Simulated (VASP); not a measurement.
All values below come from LDA (Ceperley-Alder, Perdew-Zunger), VASP's LDA PAW potentials (set 64) (plane waves; VASP).

VASP ran on this input.

### INCAR
```
EDIFF=1E-6   # SCF stop (eV)
SIGMA=0.02   # width (eV)
PREC=Accurate
LMAXMIX=4   # l cut-off of mixed one-centre charges
ISMEAR=-1   # Fermi-Dirac
ALGO=Normal
LCHARG=F
NELM=100   # most electronic steps
LASPH=T
LWAVE=F
LREAL=F   # projection in real space or not
ISIF=2   # forces and stress, cell fixed
ENCUT=400
SYSTEM=SrSnO3
```

### KPOINTS
```
kpoints
0
Gamma
  4 4 4
0 0 0
```

**POSCAR**
```
SrSnO3
1.0
  4.1148600000   0.0000000000   0.0000000000
  0.0000000000   4.1148600000   0.0000000000
  0.0000000000   0.0000000000   4.1148600000
Sr Sn O
1 1 3
Cartesian
  2.0574300000   2.0574300000   2.0574300000
  0.0000000000   0.0000000000   0.0000000000
  2.0574300000   0.0000000000   0.0000000000
  0.0000000000   2.0574300000   0.0000000000
  0.0000000000   0.0000000000   2.0574300000
```

POTCAR, in this order: Sr_sv Sn_d O (LDA.64 set). Program: vasp_std.

At this cut-off the stress carries a Pulay error, which pulls relaxed volumes low. Gaps are read on the run's mesh, which can miss a band edge. Unless said otherwise, spin-orbit coupling is left out, though it shifts the bands of the heavy elements here.

### Question
Estimate the energy per atom (σ→0), pressure, band gap (on the k-mesh).

### Answer

```yaml
energy per atom (σ→0): -7000 meV/atom
band gap (on the k-mesh): 0.82 eV
pressure: -13.90 GPa
```

File OSZICAR:
```
...
DAV:   7    -0.350859506089E+02    0.15555E-01   -0.16800E+00   567   0.771E+00    0.692E+00
DAV:   8    -0.350188423769E+02    0.67108E-01   -0.41634E-01   653   0.465E+00    0.936E-01
DAV:   9    -0.350001557886E+02    0.18687E-01   -0.12470E-01   720   0.302E+00    0.207E-01
DAV:  10    -0.350006835257E+02   -0.52774E-03   -0.59177E-03   662   0.527E-01    0.889E-02
DAV:  11    -0.350007301288E+02   -0.46603E-04   -0.24778E-04   808   0.112E-01    0.392E-02
DAV:  12    -0.350007216788E+02    0.84500E-05   -0.54864E-05   677   0.497E-02    0.607E-03
DAV:  13    -0.350007220439E+02   -0.36506E-06   -0.46655E-06   624   0.130E-02
   1 F= -.35000722E+02 E0= -.35000722E+02  d E =-.823157E-10
```

The structure comes from a computed database's SrSnO3 entry (Pm-3m); how it stands against other phases isn't given here. The cell was not relaxed at this level. The run is one of a series of settings (KPOINTS 4×4×4 Γ-centred mesh against the base run), some of them coarse on purpose.
